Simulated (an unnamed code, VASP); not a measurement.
## Be2N in VASP and in the unnamed code

```
Be N
1.0
     2.89339    0.00000    0.00000
     0.00000    2.89339    0.00000
     0.00000    0.00000    3.64580
Be N
2 1
Direct
  0.00000 0.00000 0.27947
  0.00000 0.00000 0.72053
  0.00000 0.00000 0.00000
```

Alike in both runs: task single point; functional PBE; k mesh 6 × 6 × 6; occupations gaussian, width 0.1 eV; no spin polarisation.

```csv
,VASP,unnamed code
version,VASP 6.6.1,unnamed code
potentials or method,"VASP PAW PBE potentials, release 64 (Be, N)","scalar-relativistic, plane waves, PAW"
plane-wave cutoff (eV),520,420
valence electrons in the cell,9,9
```

|  | VASP | unnamed code | unnamed code less VASP |
| --- | --- | --- | --- |
| gap on the k mesh at the Fermi level (eV) | none | none | - |
| rms of the force components (eV/Å) | 20.486 | 20.933 | +0.4462 |

Atom by atom the forces differ by 0.446 eV/Å (rms over components). A gap of «none» marks a metal or a gap that the smearing closes.

Caveats: the k mesh is coarse (spacing up to 0.36 Å⁻¹), so the values aren't converged; forces of over 1 eV/Å show positions far from the minimum, so gaps and moduli don't describe the material at rest.

Run times:

|  | VASP | unnamed code |
| --- | --- | --- |
| wall time | not given | 0.71 s |
| run on | 1 core | 1 thread |
| processor | Intel Xeon Platinum 8488C (Sapphire Rapids) | Intel Xeon 6975P-C (Granite Rapids) |
| launch command | `mpirun -np 1 vasp_std > vasp.out` | `dft run input.yaml --threads 1 --pin off --max-ram 2048MiB --backend cpu --events-out ev --progress --plain --runs-dir out` |

Each run was timed once on a host shared with other jobs, which can slow it. A time includes anything else that the run computed. The unnamed code was a development build. These times show the scale of the cost.
